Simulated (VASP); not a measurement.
# TiCl2 (Fm-3m) in VASP: further runs, part 2 of 2

VASP 6.6.1. The steps go on from the part before.

**5. Single point, PBEsol, collinear spin**

Contents of INCAR:

```
ALGO     = Normal         # electronic algorithm
EDIFF    = 1E-6           # SCF threshold, eV
ENCUT    = 520            # plane-wave cutoff, eV
GGA      = PS             # functional
ISIF     = 2              # what is computed and relaxed
ISMEAR   = 0              # smearing method
ISPIN    = 2              # spin polarisation
LASPH    = True           # aspherical terms in the spheres
LCHARG   = False          # write CHGCAR
LMAXMIX  = 4              # l up to which the mixer works
LORBIT   = 11             # projections on sites
LREAL    = False          # projectors in reciprocal space
LWAVE    = False          # write WAVECAR
MAGMOM   = 1 -1 0 0 0 0   # initial moments
NBANDS   = 39             # bands
NELM     = 150            # most SCF steps
PREC     = Accurate       # precision mode
SIGMA    = 0.02           # smearing width, eV
```

Contents of KPOINTS:

```
k-points
0
Gamma
  8 8 4
```

Contents of POSCAR:

```
TiCl2
1.0
    0.0000000000      3.0585208701      3.0585208701
    3.0585208701      0.0000000000      3.0585208701
    6.1170417403      6.1170417403      0.0000000000
Ti Cl
2 4
Direct
    0.0000000000      1.0000000000      1.0000000000
    0.0000000000      1.0000000000      0.5000000000
    0.2500000000      0.2500000000      0.1250000000
    0.7500000000      0.7500000000      0.3750000000
    0.2500000000      0.2500000000      0.6250000000
    0.7500000000      0.7500000000      0.8750000000
```

Potentials or basis: VASP PAW PBE potentials, release 64 (Ti_sv, Cl).

Command:

```bash
$ cat potpaw_PBE.64/Ti_sv/POTCAR potpaw_PBE.64/Cl/POTCAR > POTCAR
$ mpirun -np 1 vasp_std > vasp.out
```

OUTCAR:

```text
EDIFF = 1E-6
   ENCUT = 520
   GGA = PS
   ISIF = 2
   ISMEAR = 0
   ISPIN = 2
   LASPH = True
   LORBIT = 11
   LREAL = False
   NELM = 150
   PREC = Accurate

 ion  position               nearest neighbor table
   1  0.000  0.000  0.000-   6 2.65   6 2.65   3 2.65   3 2.65   3 2.65   6 2.65   5 2.65   4 2.65

   2  0.000  0.000  0.500-   4 2.65   4 2.65   5 2.65   5 2.65   4 2.65   5 2.65   3 2.65   6 2.65

   3  0.250  0.250  0.125-   1 2.65   1 2.65   1 2.65   2 2.65
   4  0.750  0.750  0.375-   2 2.65   2 2.65   2 2.65   1 2.65
   5  0.250  0.250  0.625-   2 2.65   2 2.65   2 2.65   1 2.65
   6  0.750  0.750  0.875-   1 2.65   1 2.65   1 2.65   2 2.65

  LATTYP: Found a trigonal (rhomboedric) cell.
 ALAT       =     7.4918154995
 COS(alpha) =     0.8333333333

  Lattice vectors:

 A1 = (   6.1170417403,   3.0585208702,  -3.0585208701)
 A2 = (   3.0585208702,   3.0585208702,  -6.1170417402)
 A3 = (   3.0585208702,   6.1170417403,  -3.0585208701)

Analysis of symmetry for initial positions (statically):
=====================================================================
 Subroutine PRICEL returns following result:

  LATTYP: Found a face centered cubic cell.
 ALAT       =     6.1170417402
[... 12 lines left out ...]
 Subroutine GETGRP returns: Found 12 space group operations
 (whereof 12 operations were pure point group operations)
 out of a pool of 12 trial point group operations.

The static configuration has the point symmetry D_3d.

Analysis of symmetry for dynamics (positions and initial velocities):
=====================================================================
 Subroutine PRICEL returns following result:

  LATTYP: Found a face centered cubic cell.
 ALAT       =     6.1170417402
[... 12 lines left out ...]
 Subroutine GETGRP returns: Found 12 space group operations
 (whereof 12 operations were pure point group operations)
 out of a pool of 12 trial point group operations.

The dynamic configuration has the point symmetry D_3d.

Analysis of structural, dynamic, and magnetic symmetry:
=====================================================================
[... 206 lines left out ...]
      5     -27.2734      1.00000
      6     -25.8604      1.00000
[... 973 lines left out ...]
     37      11.9751      0.00000
     38      12.1734      0.00000

 [... further k-points ...]

 spin component 2

 k-point     1 :       0.0000    0.0000    0.0000
  band No.  band energies     occupation
      1     -50.8759      1.00000
      2     -49.4217      1.00000
      3     -27.3058      1.00000
      4     -27.2734      1.00000
      5     -27.2734      1.00000
      6     -25.8604      1.00000
[... 973 lines left out ...]
     37      11.9751      0.00000
     38      12.1734      0.00000

 [... further k-points ...]

 [bands above 38 left out]

------------------------ aborting loop because EDIFF is reached ----------------------------------------

  FORCE on cell =-STRESS in cart. coord.  units (eV):
  Direction    XX          YY          ZZ          XY          YZ          ZX
  --------------------------------------------------------------------------------------
  -------------------------------------------------------------------------------------
  Total        0.1410913      0.1410913      0.1410913      0.0349405     -0.0349405     -0.0349405
  in kB        1.9752243      1.9752243      1.9752243      0.4891541     -0.4891541     -0.4891541
  external PRESSURE =       1.9752243 kB  Pullay stress =       0.0000000 kB

 VOLUME and BASIS-vectors are now :
 -----------------------------------------------------------------------------
  energy-cutoff  :      520.00
  volume of cell :      114.44
      direct lattice vectors                 reciprocal lattice vectors
     0.000000000  3.058520870  3.058520870    -0.163477714  0.163477714  0.163477714
     3.058520870  0.000000000  3.058520870     0.163477714 -0.163477714  0.163477714
     6.117041740  6.117041740  0.000000000     0.081738857  0.081738857 -0.081738857

 POSITION                                       TOTAL-FORCE (eV/Angst)
 -----------------------------------------------------------------------------------
      0.00000      0.00000      0.00000         0.000000     -0.000000      0.000000
      3.05852      3.05852      0.00000         0.000000     -0.000000      0.000000
      1.52926      1.52926      1.52926        -0.026917     -0.026917      0.026917
      4.58778      4.58778      4.58778         0.026917      0.026917     -0.026917
      4.58778      4.58778      1.52926        -0.026917     -0.026917      0.026917
      7.64630      7.64630      4.58778         0.026917      0.026917     -0.026917
 -----------------------------------------------------------------------------------
    total drift:                                0.000000      0.000000      0.000000

  FREE ENERGIE OF THE ION-ELECTRON SYSTEM (eV)
  ---------------------------------------------------
  free  energy   TOTEN  =       -31.7813165838 eV

  energy  without entropy=      -31.7813165838  energy(sigma->0) =      -31.78131658

 total charge

# of ion       s       p       d       tot
------------------------------------------
    1        2.102   6.042   1.978  10.123
    2        2.102   6.042   1.978  10.123
    3        1.590   3.526   0.000   5.116
    4        1.590   3.526   0.000   5.116
    5        1.590   3.526   0.000   5.116
    6        1.590   3.526   0.000   5.116
--------------------------------------------------
tot         10.563  26.188   3.956  40.707

 magnetization (x)

# of ion       s       p       d       tot
------------------------------------------
    1        0.011   0.009   1.526   1.546
    2       -0.011  -0.009  -1.526  -1.546
    3       -0.001  -0.017   0.000  -0.018
    4        0.001   0.017   0.000   0.018
    5        0.001   0.017   0.000   0.018
    6       -0.001  -0.017   0.000  -0.018
--------------------------------------------------
tot          0.000   0.000   0.000   0.000
```

stdout:

```text
POSCAR found type information on POSCAR TiCl
 POSCAR found :  2 types and       6 ions
 scaLAPACK will be used
 -----------------------------------------------------------------------------
|                                                                             |
|                                                                             |
|     You enforced a specific xc type in the INCAR file but a different       |
[... 22 lines left out ...]
 -----------------------------------------------------------------------------

 POSCAR, INCAR and KPOINTS ok, starting setup
 FFT: planning ... GRIDC
 FFT: planning ... GRID_SOFT
 FFT: planning ... GRID
 WAVECAR not read
 entering main loop
```

Run time: 3 min. Hardware: 1 thread of AMD EPYC 9R45 (Zen 5), shared host; peak memory 0.4 GiB.

Results:

```yaml
Free_energy: -31.7813 eV
Pressure: 0.2 GPa
Band_gap_on_the_k_mesh: 0.96 eV
Net_moment: 0.00 μB per cell
Site_moments: Ti +1.55, -1.55; Cl -0.02, +0.02 (each value once) μB
Valence_electrons_inside_the_program's_atomic_spheres: Ti 10.12; Cl 5.12
```

Caveat: the PAW data sets were made with another functional, which shifts forces and pressure a little. A k mesh can miss the band edges.

**6. Summary**

| task | cell | k mesh | cutoff (eV) | gap on the mesh (eV) | pressure (GPa) | moment (μB) |
| --- | --- | --- | --- | --- | --- | --- |
| single point | a = 4.325 Å, angles 60.0°, 3 atoms, atomic positions A | 8 × 8 × 8 | 520 | 0.85 | 0.1 | 2.00 |
| single point | a = 4.382 Å, angles 60.0°, 3 atoms, atomic positions A | 8 × 8 × 8 | 520 | 0.81 | -2.3 | 2.00 |
| relaxation of cell and atoms | relaxed from a = 4.325 Å, angles 60.0°, 3 atoms, atomic positions A | 8 × 8 × 8 | 600 | 0.84 | 0.0 | 2.00 |
| single point | a = 4.325, b = 4.325, c = 8.651 Å, angles 60.0°, 6 atoms, atomic positions B | 8 × 8 × 4 | 520 | 0.96 | 0.2 | 0.00 |

Alike in all rows: level PBEsol; potentials or basis VASP PAW PBE potentials, release 64 (Ti_sv, Cl); spin collinear; smearing gaussian 0.02 eV.

Caveats: the PAW data sets were made with another functional, which shifts forces and pressure a little.

Total energies depend on the potentials used, so only differences within one code and one set of settings carry meaning.
